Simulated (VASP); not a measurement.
Write the native input for VASP 6.6.1 that does the following.

| Quantity | Value |
| --- | --- |
| Task | single point |
| Functional | PBE |
| Potentials or basis | VASP PAW PBE potentials, release 64 (Al, Hg, S) |
| Cutoff | 520 eV |
| k mesh | 3 × 3 × 1 |
| Occupations | methfessel-paxton, width 0.15 eV |
| Spin | no spin polarisation |
| Dipole correction | no |
| Further INCAR settings | ALGO = Fast; EDIFF = 1e-06; NBANDS = 55 |

The structure of Al2HgS4 lies in POSCAR:

```
Al2HgS4
1.0
    5.4333380000      0.0000000000      0.0000000000
    0.0307630000      5.5145920000      0.0000000000
    0.0000000000      0.0000000000     17.6178030000
Al Hg S
4 2 8
Direct
    0.6019308728      0.5952968053      0.0418644141
    0.1212090270      0.0849197910      0.3370397546
    0.0751833920      0.5587952835      0.1719243881
    0.5843685954      0.1043105274      0.4804011601
    0.0836173545      0.0468631224      0.0343862399
    0.6018978311      0.5872847892      0.3229021235
    0.8622875627      0.8359138808      0.2528861289
    0.3368644808      0.3716287624      0.5371484174
    0.8219359296      0.3039131453      0.1065466562
    0.2730437924      0.8317064980      0.4084123315
    0.2904105942      0.2833625770      0.2488865382
    0.8023416557      0.7877512969      0.5373813069
    0.3244181694      0.8103056400      0.1166282198
    0.8445888764      0.3261113424      0.3976098495
```

The cell was built by a generator and needn't be a form met in nature.

The input as run:

INCAR

```
PREC = Accurate ; ENCUT = 520
EDIFF = 1E-6 ; ISMEAR = 1
SIGMA = 0.15 ; LREAL = F
LASPH = T ; NELM = 80
ALGO = Fast ; ISIF = 2
LWAVE = F ; LCHARG = F
GGA = PE ; NBANDS = 55
```

KPOINTS

```
regular mesh
0
Gamma
  3 3 1
```

Potentials or basis: VASP PAW PBE potentials, release 64 (Al, Hg, S).

Launch:

```bash
$ cat potpaw_PBE.64/Al/POTCAR potpaw_PBE.64/Hg/POTCAR potpaw_PBE.64/S/POTCAR > POTCAR
$ mpirun -np 1 vasp_std > vasp.out
```

It gave:

- Largest force: 2.889 eV/Å
- Band gap on the k mesh: none (metal or under the smearing width)

Caveat: the k mesh is coarse (spacing up to 0.39 Å⁻¹), so the values aren't converged.

It took 4.2 min on 1 thread of Intel(R) Xeon(R) 6975P-C (Granite Rapids), with other jobs on the host, peak memory 0.56 GiB.
